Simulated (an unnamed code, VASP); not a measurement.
# Cross-check of GaAs between VASP and the unnamed code

Wanted: the spread between two codes on one cell, functional and k mesh. The cell is generated by rule, not measured, and may not be a known phase. The cell is taken from a series of runs on this material, whose earlier steps may have relaxed, scaled, displaced or heated it; both programs get it as it stands.

Method: plane waves, with VASP 6.6.1 beside it; PBE, in the unnamed code.

The structure was built from a prototype and need not be the compound's stable phase.

**1. The starting structure**

The structure is cubic, space group Fm-3m (No. 225). Conventional cell: a = 5.392 Å, b = 5.392 Å, c = 5.392 Å, α = 90.00°, β = 90.00°, γ = 90.00°. Ga has 6 As at 2.70 Å nearest. Nearest to As lie 6 Ga at 2.70 Å. Farther neighbours are not listed.

**2. The unnamed code: relaxation of cell and atoms, PBE**

The unnamed code runs on its PAW soft_1 files.

The relaxed volume is the usual yardstick between codes: in a stiff, nearly cubic crystal its relative difference is about their pressure difference at one cell divided by the bulk modulus.

Input file input.yaml:

```yaml
crystal:
  lattice:
    - [0.0, 2.6960382748, 2.6960382748]
    - [2.6960382748, 0.0, 2.6960382748]
    - [2.6960382748, 2.6960382748, 0.0]
  atoms:
    - { symbol: Ga, position: [0.0, 0.0, 0.0] }
    - { symbol: As, position: [0.5, 0.5, 0.5] }
kpoints:
  mp_grid: { grid: [16, 16, 16] }
hamiltonian:
  xc: pbe
  pseudopotentials: { kind: paw, paw: { folder: soft_1 } }
scf:
  occupations: { method: methfessel_paxton, width: 0.2 }
output:
  forces: true
  stress: true
  eigenvalues: true
relax:
  adjacent_minimum: "off"
  f_tol: 0.001
  max_steps: 60
  cell: { stress_tol: 0.01 }
```

The run is started by

```console
$ dft run input.yaml --threads 4 --pin off --max-ram 10240MiB --backend cpu --events-out ev --progress --plain --runs-dir out
```

Numbers of over 12 decimals in the logs are rounded to 6 here.

The program printed:

```text
Engine: dft, x86_64-unknown-linux-gnu
Pseudopotentials: kind: paw
Pseudopotential: Ga, paw, valence charge 13, recommended cutoff 420 eV (normal), soft_1/Ga.paw
Pseudopotential: As, paw, valence charge 15, recommended cutoff 420 eV (normal), soft_1/As.paw
Functional definition: PBE
  parameter kappa = 0.804
  parameter beta = 0.066725
  exchange = pbe_x(kappa = kappa, mu = beta*pi^2/3)
  correlation = pbe_c(beta = beta)
Crystal: 2 atoms, lattice volume = 39.193 Å³
Basis set: ecut = 420 eV, 749 PW (Γ), exchange–correlation on 54×54×54 points (8 copies of the dense FFT grid, shifted against one another)
Bands: 18, of which v1, the nominal top of the filled ones, is band 14 counted from 1 (13 counted from 0)
Symmetry: 48 space group operations
Space group: Fm-3m (ITA 225), of the structure as read, at distance tolerance 3.4e-5 Å
k-points: 145 of 4096
Non-local potential: Ga, projectors of the file, l = 0: 2, l = 1: 2, l = 2: 3, l = 3: 1
Non-local potential: As, projectors of the file, l = 0: 2, l = 1: 2, l = 2: 3, l = 3: 1
PAW form: soft (Blöchl's): semilocal exchange-correlation on the pseudo side does not see the compensation charge
PAW one-centre angular grid: Ga, 590 points (default); XC on 64 Gauss nodes
PAW one-centre angular grid: As, 590 points (default); XC on 64 Gauss nodes
Initial density: superposition of atomic densities (chi_scale 0.1, normalization cell, long waves kept (reshape's long-wave potential 0.00 eV rms))
Initial wavefunctions: pseudopotential atomic-orbital guess
Functional: x = pbe(κ = 0.804, μ = 0.219515), c = pbe(β = 0.066725)
SCF iter   1: F=—  HF=-8639.272170 eV  |F-HF|=—  |Δ(HF+E_count)|=         —  Δρ=3.54e-2  dr2=2.01e-1  ethr=3.10e-3  ⟨swp⟩=5.0  Hψ=11724  notcnv=0
preconditioner: auto → Kerker (q_TF=auto, 2.580 Å⁻¹)  [metal: Δε(μ)=0.026 eV  Ē_g=15.547 eV  σ=0.200 eV  W_gap=0.11  n_scr=14 (ndim 8)  ℏωp=25.2 eV  f_vac=0.000  D(μ)=1.12/eV (n_scr^D=8)]
SCF iter   2: F=—  HF=-8639.239331 eV  |F-HF|=—  |Δ(HF+E_count)|=   3.28e-2  S|Δr|=    0.00e0  Δρ=1.98e-2  dr2=6.75e-2  ethr=7.17e-4  ⟨swp⟩=2.0  Hψ=4221  notcnv=0
SCF iter   3: F=—  HF=-8639.224095 eV  |F-HF|=—  |Δ(HF+E_count)|=   1.52e-2  S|Δr|=    0.00e0  Δρ=2.85e-3  dr2=2.70e-3  ethr=2.41e-4  ⟨swp⟩=3.0  Hψ=5144  notcnv=0
SCF iter   4: F=—  HF=-8639.222267 eV  |F-HF|=—  |Δ(HF+E_count)|=   1.83e-3  S|Δr|=    0.00e0  Δρ=1.61e-3  dr2=6.89e-4  ethr=9.65e-6  ⟨swp⟩=2.0  Hψ=4640  notcnv=0
SCF iter   5: F=—  HF=-8639.223057 eV  |F-HF|=—  |Δ(HF+E_count)|=   7.90e-4  S|Δr|=    0.00e0  Δρ=4.41e-4  dr2=8.68e-5  ethr=2.46e-6  ⟨swp⟩=2.0  Hψ=4582  notcnv=0
SCF iter   6: F=—  HF=-8639.223031 eV  |F-HF|=—  |Δ(HF+E_count)|=   2.59e-5  S|Δr|=    0.00e0  Δρ=2.51e-4  dr2=2.71e-5  ethr=3.10e-7  ⟨swp⟩=2.0  Hψ=4653  notcnv=0
SCF iter   7: F=—  HF=-8639.223059 eV  |F-HF|=—  |Δ(HF+E_count)|=   2.74e-5  S|Δr|=    0.00e0  Δρ=8.28e-5  dr2=3.01e-6  ethr=9.69e-8  ⟨swp⟩=2.1  Hψ=4076  notcnv=0
SCF iter   8: F=—  HF=-8639.223060 eV  |F-HF|=—  |Δ(HF+E_count)|=   8.32e-7  S|Δr|=    0.00e0  Δρ=2.09e-5  dr2=2.08e-7  ethr=1.08e-8  ⟨swp⟩=2.0  Hψ=4646  notcnv=0
SCF iter   9: F=-8639.223060 eV  HF=-8639.223060 eV  |F-HF|=6.22e-9  |Δ(HF+E_count)|=   6.22e-8  S|Δr|=    0.00e0  Δρ=3.74e-6  dr2=6.30e-9  ethr=3.57e-10  ⟨swp⟩=5.5  Hψ=12523  notcnv=0
SCF 1 converged in 9 iterations: F = -8639.223060 eV  dr2 = 6.30e-9
  greatest PAW one-centre occupation: 0.999 electrons in one spin orbital (limit 2), on the As atom at site 1 (counted from 0), in its partial waves of l = 2
relax step   1: F+E_penalty+E_count = -8639.22305957 eV  Δ(F+E_penalty+E_count) = +0.000e0 eV  max|allowed force component| = 2.465e-30 eV/Å  Δτ_max = 0.0000 Å  P = -0.032 GPa  Ω = 39.193 Å³  (9 SCF iters, dr2 threshold 1.00e-7 eV, accepted)
[...]
relax step   2: F+E_penalty+E_count = -8639.22306691 eV  Δ(F+E_penalty+E_count) = -7.342e-6 eV  max|allowed force component| = 6.442e-30 eV/Å  Δτ_max = 0.0000 Å  P = +0.006 GPa  Ω = 39.172 Å³  energy of the carried Pulay correction = +5.616e-6 eV  (4 SCF iters, dr2 threshold 2.56e-9 eV, accepted)
[...]
relax step   3: F+E_penalty+E_count = -8639.22306314 eV  Δ(F+E_penalty+E_count) = +3.774e-6 eV  max|allowed force component| = 1.989e-30 eV/Å  Δτ_max = 0.0000 Å  P = +0.006 GPa  Ω = 39.172 Å³  stress off target by 5.58e-3 GPa  SCF on the basis re-selected at this cell (its energy is not comparable with the rows above)  (6 SCF iters)
basis re-selected at this cell: Δ(F+E_penalty+E_count) = +3.774e-6 eV, ΔP = -0.000 GPa vs the last step (what re-selecting the basis moved, of the pressure what is left beyond the Pulay correction that the steps carried, after the strain that the cell walked since its last selection, with what the two solves' SCF thresholds leave and, on support functions, any second-order correction that the steps lacked; it is no m [...]
SCF converged after 6 iterations
Stability not checked: this state was not tested for a lower state beside it, because cold or Methfessel-Paxton smearing, or corrected tetrahedra, fill the levels in a way that the test cannot read (fill_not_monotonic; see scf.lower_state_search)
Free energy (F): -8639.223063 eV
Harris-Foulkes:  -8639.223063 eV  (|F-HF|=0.00e0)
Internal energy: -8639.221533 eV  (E = F + TS)
E sigma→0 (E₀):  -8639.222681 eV
Entropy (-TS):   -0.001530 eV (-0.765 meV/atom)
Fermi energy:    9.834941 eV
--- Per-component energies (eV) ---
  E_band       = -267.166538
  E_kinetic    = 207.980238
  E_local      = -3143.354758  (includes V_loc(G=0)·N_el)
  E_nonlocal   = -487.972771
  E_hartree    = 1900.095368
  E_xc         = -133.547865
  E_vxc        = -129.449324  (∫ρ·V_xc dr)
  E_paw        = -4002.350852  (= ΣΔE_a)
  E_vpaw       = -514.560428  (= ΣTr[D̂ρ^β])
  E_aug_tail   = -0.000207  (compensation charges beyond the density's cutoff)
  E_ewald      = -2980.070685
  E_smearing   = -0.001530  (= −TS)
  E_closure    = -0.000000  (closes the sum)
  Σ components = -8639.223063   (vs F -8639.223063, Δ=0.00e0)
--- Forces (eV/Å), atoms counted from 1 ---
  atom   1  Ga     0.00000000    -0.00000000     0.00000000
  atom   2  As    -0.00000000     0.00000000     0.00000000
  max |Σ_I F_I| component: 3.39e-30 eV/Å
--- Stress (GPa, compression-positive) ---
        0.005584      -0.000000      -0.000000
       -0.000000       0.005584      -0.000000
       -0.000000      -0.000000       0.005584
  P = ⅓ Tr σ = 0.0056 GPa (0.056 kbar)
--- Band table (eV; the first three rows and the last of 145) ---
  k-point 0: bands = [... 10 lower, -3.2445, 9.7126, 9.8783, 9.8783, 9.8783, 17.1738, 17.1738, 17.1738]
  k-point 1: bands = [... 10 lower, -3.1926, 8.6864, 9.8744, 9.8744, 10.7860, 16.7784, 16.9252, 16.9252]
  k-point 2: bands = [... 10 lower, -3.0381, 7.5245, 9.8671, 9.8671, 11.5781, 16.1251, 16.1251, 16.2176]
  k-point 144: bands = [... 10 lower, -0.0028, 4.1870, 5.5219, 5.5219, 12.1858, 13.9172, 17.4734, 17.4734]
--- Relaxed structure (2 steps of the walk, 2 accepted, 1 SCFs on fresh bases) ---
  F+E_penalty+E_count = -8639.22306314 eV   max|allowed force component| = 1.989e-30 eV/Å   (the final SCF, on the basis selected at the relaxed cell)
  cell:  # Å, volume = 39.1721 Å³
    - [0, 2.695559, 2.695559]
    - [2.695559, 0, 2.695559]
    - [2.695559, 2.695559, 0]
  atoms:
    - { symbol: Ga, position: [0, 0, 0] }
    - { symbol: As, position: [0.5, 0.5, 0.5] }
```

Elapsed: 3 s, on 4 threads of AMD EPYC 9R14 (Zen 4), shared host; peak memory 0.52 GiB.

The column dr2 measures how far the density is from self-consistency, as an energy; F and HF (Harris–Foulkes) agree once it is small.

**3. VASP: relaxation of cell and atoms, PBE**

The same cell, functional, mesh and smearing now go to VASP, with its own data sets.

Lines of VASP's logs that name or quote its potential files are left out.

Input file INCAR:

```
SYSTEM = GaAs
PREC = Accurate
ENCUT = 500
EDIFF = 1E-07
NELM = 120
ISMEAR = 1
SIGMA = 0.2
LREAL = .FALSE.
ALGO = Normal
GGA = PE
NBANDS = 15
LORBIT = 11
LWAVE = .FALSE.
LCHARG = .FALSE.
ISIF = 3
IBRION = 2
NSW = 80
EDIFFG = -0.005
LASPH = .TRUE.
GGA_COMPAT = .FALSE.
NELMIN = 4
KPAR = 2
```

Input file POSCAR:

```
GaAs
1.0
    0.0000000000      2.6960380000      2.6960380000
    2.6960380000      0.0000000000      2.6960380000
    2.6960380000      2.6960380000      0.0000000000
Ga As
1 1
Direct
    0.0000000000      0.0000000000      0.0000000000
    0.5000000000      0.5000000000      0.5000000000
```

Input file KPOINTS:

```
Automatic mesh
0
Gamma
16 16 16
0 0 0
```

Potentials, in the order of the species: Ga_d and As (PBE family, release 64).

The run is started by

```console
$ mpirun -np 2 vasp_std
```

The program printed:

```text
[banner, memory and clock lines left out]
running    2 mpi-ranks, on    1 nodes
 distrk:  each k-point on    1 cores,    2 groups
 distr:  one band on    1 cores,    1 groups

 POSCAR found type information on POSCAR GaAs
 POSCAR found :  2 types and       2 ions
 LDA part: xc-table for (Slater+PW92), standard interpolation
 POSCAR, INCAR and KPOINTS ok, starting setup
 FFT: planning ... GRIDC
 FFT: planning ... GRID_SOFT
 FFT: planning ... GRID
 WAVECAR not read
 entering main loop
       N       E                     dE             d eps       ncg     rms          rms(c)
DAV:   1     0.768574665098E+02    0.76857E+02   -0.89088E+03  4516   0.170E+03
DAV:   2    -0.214654269328E+01   -0.79004E+02   -0.75527E+02  4875   0.307E+02
DAV:   3    -0.763794949777E+01   -0.54914E+01   -0.54449E+01  5512   0.640E+01
DAV:   4    -0.770995068253E+01   -0.72001E-01   -0.71954E-01  5131   0.793E+00
DAV:   5    -0.771086611294E+01   -0.91543E-03   -0.91540E-03  5551   0.835E-01    0.221E+00
DAV:   6    -0.763370165882E+01    0.77164E-01   -0.15429E-01  6153   0.725E+00    0.129E+00
DAV:   7    -0.763076327411E+01    0.29384E-02   -0.26934E-02  6509   0.126E+00    0.488E-01
DAV:   8    -0.763132534462E+01   -0.56207E-03   -0.32237E-03  5225   0.768E-01    0.631E-02
DAV:   9    -0.763137887583E+01   -0.53531E-04   -0.33804E-04  5541   0.300E-01    0.457E-02
DAV:  10    -0.763137740569E+01    0.14701E-05   -0.12589E-05  5086   0.339E-02    0.308E-02
DAV:  11    -0.763137959224E+01   -0.21865E-05   -0.11183E-05  5508   0.405E-02    0.195E-03
DAV:  12    -0.763137952536E+01    0.66881E-07   -0.51317E-07  4931   0.704E-03
   1 F= -.76313795E+01 E0= -.76308781E+01  d E =-.763138E+01
 curvature:   0.00 expect dE= 0.000E+00 dE for cont linesearch  0.000E+00
 trial: gam= 0.00000 g(F)=  0.216E-60 g(S)=  0.531E-04 ort = 0.000E+00 (trialstep = 0.100E+01)
 search vector abs. value=  0.531E-04
 bond charge predicted
       N       E                     dE             d eps       ncg     rms          rms(c)
DAV:   1    -0.763198391300E+01   -0.60432E-03   -0.74530E-03  5211   0.149E+00    0.138E-01
DAV:   2    -0.763153616447E+01    0.44775E-03   -0.74695E-04  5421   0.549E-01    0.642E-02
DAV:   3    -0.763142094883E+01    0.11522E-03   -0.12459E-04  5484   0.195E-01    0.138E-02
DAV:   4    -0.763141056107E+01    0.10388E-04   -0.10502E-05  4838   0.412E-02    0.486E-03
DAV:   5    -0.763140887990E+01    0.16812E-05   -0.12135E-06  5999   0.151E-02    0.660E-04
DAV:   6    -0.763140889156E+01   -0.11660E-07   -0.42706E-08  2819   0.313E-03
   2 F= -.76314089E+01 E0= -.76309072E+01  d E =-.293662E-04
 trial-energy change:   -0.000029  1 .order   -0.000028   -0.000053   -0.000002
 step:   1.0396(harm=  1.0474)  dis= 0.00000  next Energy=    -7.631409 (dE=-0.294E-04)
 reached required accuracy - stopping structural energy minimisation
```

Parts of OUTCAR (step 3):

```text
ion  position               nearest neighbor table
   1  0.000  0.000  0.000-   2 2.70   2 2.70   2 2.70   2 2.70   2 2.70   2 2.70
   2  0.500  0.500  0.500-   1 2.70   1 2.70   1 2.70   1 2.70   1 2.70   1 2.70

  LATTYP: Found a face centered cubic cell.
 ALAT       =     5.3920760000

 Subroutine GETGRP returns: Found 48 space group operations
 (whereof 48 operations were pure point group operations)

The static configuration has the point symmetry O_h .

 Found    145 irreducible k-points:

   k-points           NKPTS =    145   k-points in BZ     NKDIM =    145   number of bands    NBANDS=     15

   dimension x,y,z NGX =    28 NGY =   28 NGZ =   28
   dimension x,y,z NGXF=    56 NGYF=   56 NGZF=   56

   ENCUT  =  500.0 eV  36.75 Ry    6.06 a.u.   6.95  6.95  6.95*2*pi/ulx,y,z

   NELECT =      18.0000    total number of electrons

 k-points in reciprocal lattice and weights: Automatic mesh
   0.00000000  0.00000000  0.00000000       0.000
   0.06250000  0.00000000  0.00000000       0.002
   0.12500000  0.00000000  0.00000000       0.002
   0.18750000  0.00000000  0.00000000       0.002
   0.25000000  0.00000000  0.00000000       0.002
   0.31250000  0.00000000  0.00000000       0.002
   0.37500000  0.00000000  0.00000000       0.002
   0.43750000  0.00000000  0.00000000       0.002
   0.50000000  0.00000000  0.00000000       0.001
[...]
-0.31250000  0.50000000  0.18750000       0.003
  -0.25000000  0.50000000  0.25000000       0.001

 average (electrostatic) potential at core
       1 -65.1572       2 -49.3330

 E-fermi :   5.1927

 k-point     1 :       0.0000    0.0000    0.0000
  band No.  band energies     occupation
    ...
      6      -7.8686      2.00000
      7       5.0500      1.92924
      8       5.2393      0.61787
      9       5.2393      0.61787
     10       5.2393      0.61786
     11      12.5106      0.00000
     12      12.5106      0.00000
     13      12.5106      0.00000
     14      12.7805      0.00000
     15      12.7805      0.00000

 k-point     2 :       0.0625    0.0000    0.0000
  band No.  band energies     occupation
    ...
      5      -9.5444      2.00000
      6      -7.8168      2.00000
      7       4.0377      2.00000
      8       5.2352      0.64938
      9       5.2352      0.64937
     10       6.1331     -0.00000
     11      12.1188      0.00000
     12      12.2647      0.00000
     13      12.2647      0.00000
     14      12.7276      0.00000
    ...

 k-point     3 :       0.1250    0.0000    0.0000
  band No.  band energies     occupation
    ...
      5      -9.5417      2.00000
      6      -7.6626      2.00000
      7       2.8792      2.00000
      8       5.2277      0.70957
      9       5.2277      0.70957
     10       6.9222     -0.00000
     11      11.4662      0.00000
     12      11.4662      0.00000
     13      11.5598      0.00000
     14      12.8547      0.00000
    ...

  Total        0.0012259      0.0012259      0.0012259      0.0000000      0.0000000     -0.0000000
  in kB        0.0500165      0.0500165      0.0500165      0.0000000      0.0000000     -0.0000000
  external PRESSURE =       0.0500165 kB  Pullay stress =       0.0000000 kB

  energy-cutoff  :      500.00
  volume of cell :       39.27
      direct lattice vectors                 reciprocal lattice vectors
    -0.000000000  2.697799950  2.697799950    -0.185336203  0.185336203  0.185336203
     2.697799950 -0.000000000  2.697799950     0.185336203 -0.185336203  0.185336203
     2.697799950  2.697799950 -0.000000000     0.185336203  0.185336203 -0.185336203

 POSITION                                       TOTAL-FORCE (eV/Angst)
 -----------------------------------------------------------------------------------
      5.39560      2.69780      2.69780        -0.000000     -0.000000     -0.000000
      2.69780      2.69780      2.69780         0.000000      0.000000      0.000000
 -----------------------------------------------------------------------------------
    total drift:                                0.000000      0.000000      0.000000

  FREE ENERGIE OF THE ION-ELECTRON SYSTEM (eV)
  ---------------------------------------------------
  free  energy   TOTEN  =        -7.6314088916 eV

  energy  without entropy=       -7.6299037934  energy(sigma->0) =       -7.63090719

 reached required accuracy - stopping structural energy minimisation

 total charge
# of ion       s       p       d       tot
------------------------------------------
    1        0.933   0.607   9.980  11.520
    2        1.265   1.430   0.034   2.729
--------------------------------------------------
tot          2.198   2.037  10.014  14.249

[... 3 further parts left out ...]
```

CONTCAR:

```
GaAs
   1.00000000000000
    -0.0000000000000000    2.6977999497796046    2.6977999497796046
     2.6977999497796046   -0.0000000000000000    2.6977999497796046
     2.6977999497796046    2.6977999497796046   -0.0000000000000000
  Ga              As
     1     1
Direct
     0.0000000000000000    1.0000000000000000    1.0000000000000000
     0.5000000000000000    0.5000000000000000    0.5000000000000000
```

The run keeps the 48 symmetry operations of its start, so it cannot find a distortion of lower symmetry.

**4. Differences**

Known differences besides the potentials themselves: the data sets hold 28 valence electrons in the unnamed code (on its PAW soft_1 files) and 18 in VASP; the cutoff is 420 eV in the unnamed code and 500 eV in VASP; the unnamed code adds a Pulay correction to the stress that steers its cell, VASP none. Total energies have different zeros and are not compared.

Compared:

| quantity | unnamed code | VASP | difference |
| --- | --- | --- | --- |
| volume (Å³) | 39.17 | 39.27 | -0.25 % |
| edge a after relaxation, in the typed setting (Å) | 3.812 | 3.815 | -0.08 % |

(Continued in part 2 of 2.)

[Lines on the potential files, build, host, timing and source positions are cut from VASP's logs without a mark.]

[Logs are printed without paths, hosts, clocks, repeated set-up lines and the standing remarks that a program may print on its own settings, such as how far it seeks lower states.]

[Hosts, paths, dates, database ids (printed as entryN), source tags and the programs' standing remarks are cut or masked in the printed files.]

[VASP runs that did not converge can be left out without a line of their own.]
